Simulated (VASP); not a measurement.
All values below come from LDA (Ceperley-Alder, Perdew-Zunger), VASP's LDA PAW potentials (set 64) (plane waves; VASP).

VASP ran on this input.

### POSCAR
```
ZrSe2
1
    1.6939384400    -2.9339883278    -0.0000000000
    1.6939384400     2.9339883278     0.0000000000
    0.0000000000     0.0000000000     5.5188198989
Zr Se
1 2
Direct
  0.0000000000   0.0000000000   0.0000000000
  0.3333330000   0.6666670000   0.3020523934
  0.6666670000   0.3333330000   0.6979476066
```

### INCAR
```
SYSTEM = ZrSe2
PREC = Accurate
ENCUT = 500
EDIFF = 1E-6
NELM = 100
ALGO = Normal
LREAL = .FALSE.
LASPH = .TRUE.
ISMEAR = 1
SIGMA = 0.1
LMAXMIX = 4
LWAVE = .FALSE.
LCHARG = .FALSE.
IBRION = 2
ISIF = 3
NSW = 40
EDIFFG = -0.02
PSTRESS = 200
```

### KPOINTS
```
Automatic mesh
0
Gamma
10 10 6
0 0 0
```

POTCAR, in this order: Zr_sv Se (LDA.64 set). Program: vasp_std.

Task: What will the output report for the number of irreducible k-points (NKPTS), largest plane-wave count, number of space-group operations, FFT grid (NGX, NGY, NGZ)?

Result: 
```yaml
number of irreducible k-points (NKPTS): 72
largest_plane_wave_count: 1406
number_of_space_group_operations: 12
FFT grid (NGX, NGY, NGZ): 28 × 28 × 40
```

The compound is ZrSe2 in the 1T layered structure. It was relaxed first under an external pressure of 20 GPa.
